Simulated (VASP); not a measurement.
**Question.** What does PBE GGA, VASP's PBE PAW potentials (set 64) (VASP) give for BaAl4 (sg139)?

**Answer.** 
```yaml
space_group: I4/mmm (139)
cell: a = 4.581 Å, b = 4.581 Å, c = 11.314 Å, α = 90.00°, β = 90.00°, γ = 90.00°
volume_per_atom: 23.74 Å³/atom
density: 3.43 g/cm³
```

The compound is BaAl4 in the sg139 structure. It was relaxed first. Symmetry was kept, so distortions that lower it aren't found.
